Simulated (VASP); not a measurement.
A convergence study with VASP on Ge (space group no. 227 when undisturbed): a few settings are varied, all else stays as given below, so the limit is that of these other settings. One atom is moved off its site, so that forces are finite.

```
CELL_PARAMETERS angstrom
      0.00000     2.84314     2.84314
      2.84314     0.00000     2.84314
      2.84314     2.84314     0.00000
ATOMIC_POSITIONS crystal
  Ge 0.00508 0.00508 0.00508
  Ge 0.25000 0.25000 0.25000
```

The numbers are results of PBE GGA, VASP's PBE PAW potentials (set 64) (plane waves; VASP), not measurements. E is the energy extrapolated to zero smearing, not the free energy, which falls as the smearing widens. The last row used: 300 eV cut-off, 8×8×8 Γ-centred mesh, Fermi-Dirac smearing of 0.020 eV, potentials Ge_d.

| setting | E (eV/atom) | pressure (GPa) | largest force (eV/Å) | irreducible k-points |
|---|---|---|---|---|
| SIGMA = 1.0 | … | … | … | 65 |
| SIGMA = 0.5 | -4.4642 | 2.14 | 0.518 | 65 |
| SIGMA = 0.2 | -4.4950 | 1.31 | 0.567 | 65 |
| SIGMA = 0.1 | -4.4962 | 1.21 | 0.580 | 65 |
| SIGMA = 0.02 | … | … | … | 65 |

Q: Some entries are withheld; supply them.

A: 
- SIGMA = 1.0, E (eV/atom): -4.3450
- SIGMA = 1.0, pressure (GPa): 6.14
- SIGMA = 1.0, largest force (eV/Å): 0.433
- SIGMA = 0.02, E (eV/atom): -4.4963
- SIGMA = 0.02, pressure (GPa): 1.19
- SIGMA = 0.02, largest force (eV/Å): 0.587

VASP warned of too few bands at SIGMA = 1.0.

Left out are rungs that failed or repeat a setting and relaxations that didn't move; long series are thinned to 24 rows.

The structure is a typed Ge crystal of the diamond type; the displaced atom lowers its space group from no. 227 to no. 166. The cell was not relaxed at this level. At SIGMA = 1.0 the highest band is partly occupied, so that row needs more bands and its values are not converged in them.
